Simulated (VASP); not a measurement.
Given:

```xyz
3
Lattice="0.0000 2.5171 2.5171 2.5171 0.0000 2.5171 2.5171 2.5171 0.0000" Properties=species:S:1:pos:R:3 pbc="T T T"
Hf     0.0000     0.0000     0.0000
O      1.2586     1.2586     1.2586
O      3.7757     3.7757     3.7757
```

These are r2SCAN meta-GGA, VASP's PBE PAW potentials (set 64) (plane waves; VASP) values and carry that method's errors. Settings: 600 eV cut-off, 10×10×10 Γ-centred mesh, Gaussian smearing of 0.050 eV, potentials Hf_pv O.

Unless said otherwise, spin-orbit coupling is left out, though it shifts the bands of the heavy elements here.

Each row applies one change to this cell, which was relaxed at other settings and keeps the small stress of the first row; at a fixed cut-off the stress holds a Pulay part, so it need not integrate to ΔE exactly. Stress is in GPa, positive when the cell is compressed; gaps are those on the k-mesh, and 0.00 means metallic.

| change | ΔE (meV/atom) | σxx | σyy | σzz | largest shear component, with its sign (GPa) | largest force (eV/Å) | gap (eV) |
|---|---|---|---|---|---|---|---|
| none | 0.0 | -0.40 | -0.40 | -0.40 | 0.00 | 0.000 | 4.36 |
| biaxial strain of +0.5 % in the xy plane | 1.1 | -3.95 | -3.95 | -1.44 | 0.00 | 0.000 | 4.29 |
| biaxial strain of -0.5 % in the xy plane | 1.3 | 3.30 | 3.30 | 0.71 | 0.00 | 0.000 | 4.37 |
| biaxial strain of +1.0 % in the xy plane | (withheld) | (withheld) | (withheld) | (withheld) | (withheld) | (withheld) | (withheld) |
| biaxial strain of -1.0 % in the xy plane | 5.1 | 7.17 | 7.17 | 1.90 | 0.00 | 0.000 | 4.37 |
| biaxial strain of +1.5 % in the xy plane | 10.2 | -10.55 | -10.55 | -3.26 | 0.00 | 0.000 | 4.15 |
| biaxial strain of -1.5 % in the xy plane | 11.5 | 11.22 | 11.22 | 3.19 | 0.00 | 0.000 | 4.38 |
| biaxial strain of +2.0 % in the xy plane | 18.0 | -13.69 | -13.69 | -4.12 | 0.00 | 0.000 | 4.08 |
| biaxial strain of -2.0 % in the xy plane | 20.6 | 15.44 | 15.44 | 4.57 | 0.00 | 0.000 | 4.34 |
| biaxial strain of +2.5 % in the xy plane | (withheld) | (withheld) | (withheld) | (withheld) | (withheld) | (withheld) | (withheld) |
| biaxial strain of -2.5 % in the xy plane | 32.4 | 19.86 | 19.86 | 6.06 | 0.00 | 0.000 | 4.30 |
| biaxial strain of +3.0 % in the xy plane | 39.8 | -19.41 | -19.41 | -5.51 | 0.00 | 0.000 | 3.93 |
| biaxial strain of -3.0 % in the xy plane | 47.0 | 24.48 | 24.48 | 7.64 | 0.00 | 0.000 | 4.25 |

### Question
Complete the blanks.

### Answer

- biaxial strain of +1.0 % in the xy plane, ΔE (meV/atom): 4.5
- biaxial strain of +1.0 % in the xy plane, σxx: -7.32
- biaxial strain of +1.0 % in the xy plane, σyy: -7.32
- biaxial strain of +1.0 % in the xy plane, σzz: -2.38
- biaxial strain of +1.0 % in the xy plane, largest shear component, with its sign (GPa): 0.00
- biaxial strain of +1.0 % in the xy plane, largest force (eV/Å): 0.000
- biaxial strain of +1.0 % in the xy plane, gap (eV): 4.22
- biaxial strain of +2.5 % in the xy plane, ΔE (meV/atom): 27.9
- biaxial strain of +2.5 % in the xy plane, σxx: -16.60
- biaxial strain of +2.5 % in the xy plane, σyy: -16.60
- biaxial strain of +2.5 % in the xy plane, σzz: -4.83
- biaxial strain of +2.5 % in the xy plane, largest shear component, with its sign (GPa): 0.00
- biaxial strain of +2.5 % in the xy plane, largest force (eV/Å): 0.000
- biaxial strain of +2.5 % in the xy plane, gap (eV): 4.01

Failed runs are left out, and for metals the shear rows, which the mesh's noise covers.

The compound is HfO2 in the fluorite structure, the high-temperature cubic form, which is unstable at 0 K; the monoclinic form is the stable one.
